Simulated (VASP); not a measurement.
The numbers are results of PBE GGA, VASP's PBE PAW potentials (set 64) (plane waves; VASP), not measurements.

VASP input:

POSCAR:
```
Ga31As31Si
1
   11.5222104212     0.0000000000     0.0000000000
    0.0000000000    11.5222104212     0.0000000000
    0.0000000000     0.0000000000    11.5222104212
Ga As Si
31 31 1
Direct
  0.4973076194   0.0010394832   0.0008741568
  0.7504037129   0.2496130935   0.9966768308
  0.7501161483   0.9968477146   0.2495944221
  0.0009177274   0.9989825403   0.9990069804
  0.2510093869   0.2491415590   0.0007232304
  0.5005244866   0.4993188394   0.9985631037
  0.7508113267   0.7487579567   0.0007870093
  0.2514740651   0.0012902563   0.2492744194
  0.4986562712   0.2453272660   0.2441710296
  0.7544578574   0.5012037513   0.2443014139
  0.5006336951   0.9989635708   0.4987786124
  0.7571401965   0.2428849246   0.5040440292
  0.7510283409   0.0003949817   0.7488995651
  0.9989729957   0.5025959054   0.0009649690
  0.2487181718   0.7512237391   0.0015648685
  0.0031418301   0.2498268400   0.2495824433
  0.2513259617   0.5004492538   0.2533709067
  0.4996975051   0.7487899560   0.2532656979
  0.9991187101   0.0009063418   0.5024673213
  0.2514095142   0.2536386853   0.5001596699
  0.7464457990   0.7486157768   0.5001977926
  0.2487441407   0.0016701899   0.7510408852
  0.4994924534   0.2537344082   0.7487490129
  0.7462072602   0.5006249933   0.7488262767
  0.9986793963   0.7486305547   0.2493604906
  0.0009890027   0.4993295643   0.4987513731
  0.2488226747   0.7510603968   0.5040192565
  0.9994245394   0.2490825723   0.7488810190
  0.2488550439   0.5042821641   0.7507555797
  0.4955832094   0.7512847776   0.7508415457
  0.9984894154   0.7511299578   0.7510437766
  0.6289736424   0.1238947314   0.1235625327
  0.8760954671   0.3710292592   0.1236166826
  0.8761144743   0.1237941824   0.3710393413
  0.1258080214   0.1243119761   0.1242986020
  0.3762547443   0.3769421835   0.1260593886
  0.6229685863   0.6235776813   0.1260197101
  0.8755928289   0.8741397541   0.1243132690
  0.3769970324   0.1270741426   0.3764122052
  0.8729015151   0.6229731381   0.3763700107
  0.6229813954   0.1260604369   0.6238011351
  0.8738387720   0.3770793135   0.6238178087
  0.8757318884   0.1242615929   0.8739973758
  0.1257428422   0.6246431534   0.1266303850
  0.3753972778   0.8742812829   0.1264807069
  0.1254082257   0.3751371903   0.3749401465
  0.3774219816   0.6227806867   0.3823001741
  0.6248950921   0.8745777101   0.3749755449
  0.1259469599   0.1266831534   0.6243232340
  0.3775688209   0.3826737893   0.6222421643
  0.6174655867   0.6227921018   0.6224738969
  0.8735132602   0.8739632630   0.6243430131
  0.3753469247   0.1266370296   0.8740325392
  0.6249098798   0.3750480010   0.8745984052
  0.8734888531   0.6245899109   0.8741378238
  0.1245945498   0.8754307836   0.3755035375
  0.1227814596   0.6257075415   0.6254550936
  0.3741119621   0.8771865857   0.6254635362
  0.1246857339   0.3757886859   0.8752667120
  0.3741478707   0.6258630704   0.8767955296
  0.6242166313   0.8753317621   0.8753679235
  0.1252945419   0.8747168208   0.8746493824
  0.5041007199   0.4962870713   0.4956955012
```

### KPOINTS
```
Regular mesh
0
Gamma
1 1 1
```

**INCAR**
```
SYSTEM = Ga31As31Si
PREC = Normal
ENCUT = 400
EDIFF = 1E-6
NELM = 100
ALGO = Fast
LREAL = Auto
LASPH = .TRUE.
ISMEAR = 0
SIGMA = 0.05
GGA = PE
LMAXMIX = 4
LWAVE = .FALSE.
LCHARG = .FALSE.
NELMIN = 4
ISYM = 0
NELECT = 254.0
ISPIN = 2
NUPDOWN = 2
MAGMOM = 63*0.0317
LORBIT = 11
LHYPERFINE = .TRUE.
```

POTCAR, in this order: Ga As Si (PBE.64 set). Program: vasp_gam. Read from the step before: WAVECAR.

The resulting files:

File OUTCAR:
```
 ion  position               nearest neighbor table
   1  0.497  0.001  0.001-  45 2.49  53 2.49  32 2.51  61 2.52
   2  0.750  0.250  0.997-  54 2.48  43 2.48  32 2.49  33 2.49
   3  0.750  0.997  0.250-  48 2.48  38 2.48  32 2.49  34 2.49
   4  0.001  0.999  0.999-  62 2.48  38 2.50  43 2.50  35 2.50
   5  0.251  0.249  0.001-  53 2.49  35 2.49  36 2.52  59 2.52
   6  0.501  0.499  0.999-  54 2.48  36 2.49  37 2.49  60 2.49
   7  0.751  0.749  0.001-  55 2.48  38 2.49  37 2.52  61 2.52
   8  0.251  0.001  0.249-  35 2.49  45 2.49  39 2.52  56 2.52
   9  0.499  0.245  0.244-  36 2.48  39 2.48  32 2.48
  10  0.754  0.501  0.244-  37 2.48  40 2.48  33 2.48
  11  0.501  0.999  0.499-  48 2.48  39 2.49  41 2.49  58 2.49
  12  0.757  0.243  0.504-  42 2.47  41 2.47  34 2.47
  13  0.751  0.000  0.749-  52 2.48  43 2.49  61 2.52  41 2.52
  14  0.999  0.503  0.001-  55 2.49  44 2.49  33 2.51  59 2.52
  15  0.249  0.751  0.002-  62 2.49  44 2.49  45 2.49  60 2.50
  16  0.003  0.250  0.250-  46 2.48  35 2.48  33 2.49  34 2.49
  17  0.251  0.500  0.253-  46 2.48  36 2.50  44 2.50  47 2.51
  18  0.500  0.749  0.253-  48 2.48  37 2.50  45 2.51  47 2.51
  19  0.999  0.001  0.502-  52 2.49  49 2.49  34 2.51  56 2.51
  20  0.251  0.254  0.500-  46 2.48  39 2.50  49 2.51  50 2.51
  21  0.746  0.749  0.500-  48 2.48  40 2.50  52 2.51  51 2.51
  22  0.249  0.002  0.751-  62 2.49  49 2.49  53 2.49  58 2.50
  23  0.499  0.254  0.749-  54 2.48  41 2.50  53 2.50  50 2.51
  24  0.746  0.501  0.749-  54 2.48  42 2.50  55 2.51  51 2.51
  25  0.999  0.749  0.249-  38 2.49  44 2.49  40 2.52  56 2.52
  26  0.001  0.499  0.499-  46 2.48  40 2.49  42 2.49  57 2.49
  27  0.249  0.751  0.504-  57 2.48  58 2.48  56 2.51  47 2.52
  28  0.999  0.249  0.749-  49 2.48  43 2.49  59 2.52  42 2.52
  29  0.249  0.504  0.751-  57 2.48  60 2.48  59 2.51  50 2.52
  30  0.496  0.751  0.751-  58 2.48  60 2.48  61 2.51  51 2.52
  31  0.998  0.751  0.751-  62 2.49  52 2.49  55 2.49  57 2.50
  32  0.629  0.124  0.124-   9 2.48   2 2.49   3 2.49   1 2.51
  33  0.876  0.371  0.124-  10 2.48   2 2.49  16 2.49  14 2.51
  34  0.876  0.124  0.371-  12 2.47   3 2.49  16 2.49  19 2.51
  35  0.126  0.124  0.124-  16 2.48   5 2.49   8 2.49   4 2.50
  36  0.376  0.377  0.126-   9 2.48   6 2.49  17 2.50   5 2.52
  37  0.623  0.624  0.126-  10 2.48   6 2.49  18 2.50   7 2.52
  38  0.876  0.874  0.124-   3 2.48  25 2.49   7 2.49   4 2.50
  39  0.377  0.127  0.376-   9 2.48  11 2.49  20 2.50   8 2.52
...
```

OSZICAR:
```
       N       E                     dE             d eps       ncg     rms          rms(c)
DAV:   1    -0.248688795324E+03   -0.24869E+03   -0.24199E-05   752   0.957E-03    0.387E-03
RMM:   2    -0.248688794594E+03    0.72971E-06   -0.36264E-06   518   0.327E-03    0.165E-03
RMM:   3    -0.248688794443E+03    0.15117E-06   -0.15062E-06   478   0.163E-03    0.850E-04
RMM:   4    -0.248688794480E+03   -0.37135E-07   -0.30672E-07   301   0.771E-04
   1 F= -.24868879E+03 E0= -.24867452E+03  d E =-.285441E-01  mag=     2.0000
```

### OUTCAR
```
------------------------ aborting loop because EDIFF is reached ----------------------------------------
  FORCE on cell =-STRESS in cart. coord.  units (eV):
  Direction    XX          YY          ZZ          XY          YZ          ZX
  --------------------------------------------------------------------------------------
  Total       31.8281877     31.8261401     31.8845420     -1.4886766      1.3843528     -1.3961256
  in kB       33.3361228     33.3339782     33.3951470     -1.5592062      1.4499397     -1.4622703
  external PRESSURE =      33.3550826 kB  Pullay stress =       0.0000000 kB
  volume of cell :     1529.70
      direct lattice vectors                 reciprocal lattice vectors
    11.522210421  0.000000000  0.000000000     0.086788903  0.000000000  0.000000000
     0.000000000 11.522210421  0.000000000     0.000000000  0.086788903  0.000000000
     0.000000000  0.000000000 11.522210421     0.000000000  0.000000000  0.086788903
 POSITION                                       TOTAL-FORCE (eV/Angst)
 -----------------------------------------------------------------------------------
      5.73008      0.01198      0.01007         0.002421     -0.005568     -0.004768
      8.64631      2.87609     11.48392        -0.004710      0.000469      0.003496
      8.64300     11.48589      2.87588        -0.005386      0.003637      0.005079
      0.01057     11.51049     11.51077        -0.004014      0.002618      0.005402
      2.89218      2.87066      0.00833        -0.006648      0.001734      0.001807
      5.76715      5.75326     11.50565         0.006903     -0.004108     -0.013214
      8.65101      8.62735      0.00907        -0.002773      0.009662     -0.000673
      2.89754      0.01487      2.87219        -0.007953     -0.004320      0.000116
      5.74562      2.82671      2.81339        -0.017672     -0.007534     -0.020500
      8.69302      5.77498      2.81489         0.008223      0.016118     -0.009812
      5.76841     11.51027      5.74703         0.000471     -0.006033      0.000242
      8.72393      2.79857      5.80770         0.010856     -0.014450     -0.004479
      8.65351      0.00455      8.62898        -0.001882      0.007572     -0.000587
     11.51038      5.79102      0.01112         0.010470      0.002547     -0.004072
      2.86578      8.65576      0.01803         0.000206     -0.001285      0.008034
      0.03620      2.87856      2.87574         0.000208      0.006096      0.004781
      2.89583      5.76628      2.91939        -0.006962     -0.002829      0.001768
      5.75762      8.62772      2.91818        -0.001146      0.010828     -0.000800
     11.51206      0.01044      5.78953         0.010186     -0.007925      0.002453
      2.89679      2.92248      5.76294        -0.000786      0.003800     -0.004622
      8.60071      8.62571      5.76338         0.002719      0.001424     -0.009845
      2.86608      0.01924      8.65365        -0.000720      0.002259     -0.003685
      5.75526      2.92358      8.62724         0.006692      0.006710     -0.002485
      8.59796      5.76831      8.62813        -0.000505     -0.014681      0.002056
     11.50699      8.62588      2.87318         0.005664      0.005645     -0.003649
      0.01140      5.75338      5.74672         0.001215     -0.003933     -0.002927
      2.86699      8.65388      5.80742         0.002050     -0.000073     -0.002979
     11.51558      2.86998      8.62876         0.000889      0.003465      0.004750
      2.86736      5.81045      8.65036         0.004017     -0.013422     -0.001012
      5.71021      8.65646      8.65135         0.015673      0.001279      0.000685
     11.50481      8.65468      8.65368        -0.006423     -0.002190      0.000232
      7.24717      1.42754      1.42371        -0.006575      0.000132      0.002864
     10.09456      4.27508      1.42434        -0.002806      0.002409      0.001707
     10.09478      1.42638      4.27519         0.004101      0.002499      0.000336
      1.44959      1.43235      1.43219        -0.005269      0.004664      0.003840
      4.33529      4.34321      1.45248         0.006238     -0.008533     -0.000772
      7.17798      7.18499      1.45203         0.004730     -0.007473      0.003965
     10.08876     10.07202      1.43236        -0.004410      0.004231      0.002869
      4.34384      1.46418      4.33710        -0.001743     -0.004397      0.008286
     10.05775      7.17803      4.33661         0.001672      0.003553      0.011452
      7.17812      1.45249      7.18757         0.002571     -0.002724      0.002469
     10.06855      4.34479      7.18776        -0.000719      0.002073     -0.001090
     10.09037      1.43177     10.07038         0.000671     -0.002568      0.001197
      1.44884      7.19727      1.45906        -0.003658     -0.000235     -0.004689
      4.32541     10.07365      1.45734        -0.004745     -0.000902     -0.000245
      1.44498      4.32241      4.32014        -0.003761     -0.006687     -0.004407
      4.34874      7.17581      4.40494         0.004507     -0.005626      0.001392
      7.20017     10.07707      4.32055         0.005891      0.006357     -0.004176
      1.45119      1.45967      7.19358        -0.001037     -0.006310      0.003866
      4.35043      4.40925      7.16961         0.004125      0.006525      0.001405
      7.11457      7.17594      7.17228        -0.005144     -0.005482     -0.002204
     10.06480     10.06999      7.19381         0.003401      0.001222      0.005066
      4.32483      1.45914     10.07079        -0.001776     -0.004120      0.004961
      7.20034      4.32138     10.07731         0.002017      0.001914      0.005704
     10.06452      7.19666     10.07200         0.001053      0.006637     -0.002510
      1.43560     10.08690      4.32663         0.003286     -0.002254      0.000226
      1.41471      7.20953      7.20663         0.002863      0.003058      0.000440
      4.31060     10.10713      7.20672        -0.000040      0.002573      0.000974
      1.43666      4.32992     10.08501        -0.001365      0.004359      0.002937
      4.31101      7.21133     10.10262        -0.007229      0.000328     -0.002782
      7.19236     10.08576     10.08617        -0.002676     -0.005318     -0.002853
      1.44367     10.07867     10.07789        -0.014394      0.012550      0.008111
      5.80835      5.71832      5.71151        -0.001061      0.000031      0.000870
 -----------------------------------------------------------------------------------
    total drift:                                0.018779      0.008547     -0.005515
  FREE ENERGIE OF THE ION-ELECTRON SYSTEM (eV)
  ---------------------------------------------------
  free  energy   TOTEN  =      -248.6887944800 eV

  energy  without entropy=     -248.6602504128  energy(sigma->0) =     -248.67452245

 total charge

# of ion       s       p       d       tot
------------------------------------------
    1        1.087   1.119   0.123   2.329
    2        1.108   1.141   0.127   2.376
    3        1.108   1.139   0.127   2.374
    4        1.092   1.133   0.125   2.350
    5        1.096   1.119   0.122   2.338
    6        1.095   1.144   0.127   2.367
    7        1.096   1.119   0.122   2.338
    8        1.096   1.117   0.122   2.335
    9        1.149   0.973   0.093   2.214
   10        1.149   0.972   0.093   2.214
   11        1.096   1.143   0.127   2.365
   12        1.147   0.983   0.094   2.224
   13        1.096   1.119   0.122   2.337
   14        1.087   1.119   0.123   2.328
   15        1.101   1.131   0.126   2.358
   16        1.108   1.139   0.127   2.374
   17        1.110   1.119   0.122   2.352
   18        1.110   1.119   0.123   2.352
   19        1.087   1.119   0.123   2.329
   20        1.110   1.119   0.123   2.351
   21        1.110   1.120   0.123   2.352
...
```
(Selected blocks of OUTCAR.)

File OUTCAR:
```
 val. band max:        3.0718695250   @ k =   0.0000   0.0000   0.0000

 cond. band min:       2.9616463632   @ k =   0.0000   0.0000   0.0000


 Fermi energy:         3.0727962335

 spin component 1

 k-point     1 :       0.0000    0.0000    0.0000
  band No.  band energies     occupation
      1     -10.0496      1.00000
      2      -9.3875      1.00000
      3      -9.2562      1.00000
      4      -9.2533      1.00000
      5      -9.2466      1.00000
      6      -9.2453      1.00000
      7      -9.1529      1.00000
      8      -8.8147      1.00000
      9      -8.6926      1.00000
     10      -8.6911      1.00000
     11      -8.6647      1.00000
     12      -8.6621      1.00000
     13      -8.6589      1.00000
     14      -8.6457      1.00000
     15      -8.6444      1.00000
     16      -8.6338      1.00000
     17      -8.6256      1.00000
     18      -8.6231      1.00000
     19      -8.5665      1.00000
     20      -8.5650      1.00000
     21      -8.5582      1.00000
     22      -8.5500      1.00000
     23      -8.2004      1.00000
     24      -7.9535      1.00000
     25      -7.9515      1.00000
     26      -7.8917      1.00000
     27      -7.8874      1.00000
     28      -7.8674      1.00000
     29      -7.8656      1.00000
     30      -7.8525      1.00000
     31      -7.8521      1.00000
     32      -4.7577      1.00000
     33      -4.2680      1.00000
     34      -4.2653      1.00000
     35      -4.2644      1.00000
     36      -4.1711      1.00000
     37      -4.1245      1.00000
     38      -4.1235      1.00000
     39      -4.1082      1.00000
     40      -4.1076      1.00000
     41      -4.0878      1.00000
     42      -4.0623      1.00000
     43      -3.9642      1.00000
     44      -3.9636      1.00000
     45      -3.7327      1.00000
     46      -3.2763      1.00000
     47      -3.2747      1.00000
     48      -3.2480      1.00000
     49      -3.2288      1.00000
...
```

The cell is charged, with a uniform compensating background.  The supercell is sampled at Γ alone, which is coarse: total energies, pressure and levels can be off, energies of defects by several tenths of an eV.

The cell is a supercell with a defect, built from GaAs (zinc blende): Si_Ga-vac_As (Si on a Ga site and a missing As), charge -2. The total moment is held at 2 μB (NUPDOWN = 2), a triplet imposed on an even number of electrons. The lowest empty spin-down level (2.96 eV) lies below the highest occupied spin-up level (3.07 eV). That level and the next spin-up one are nearly degenerate at the Fermi energy, and the smearing leaves each about half filled, so this is no clean triplet. The energy and levels are those of this constrained, smeared state and not of the ground state.
